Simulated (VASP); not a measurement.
The cell holds one PtTe2 (1T layered) monolayer, with vacuum along c.

```xyz
3
Lattice="3.9386 0.0000 0.0000 -1.9693 3.4109 0.0000 0.0000 0.0000 18.9146" Properties=species:S:1:pos:R:3 pbc="T T T"
Te     1.9693     1.1370     8.0824
Te     0.0000     2.2739    10.8322
Pt     0.0000     0.0000     9.4573
```

Method: LDA (Ceperley-Alder, Perdew-Zunger), VASP's LDA PAW potentials (set 64) (plane waves; VASP). Settings: 400 eV cut-off, 12×12×1 Γ-centred mesh, first-order Methfessel-Paxton smearing of 0.10 eV, potentials Te Pt.

Task: Predict its energy to cut it from the bulk, per area.

Result: 
```
Item                                            Value
----------------------------------------  -----------
energy to cut it from the bulk, per area  31.1 meV/Å²
```

The cell is a sheet with vacuum, built from PtTe2 (1T layered).
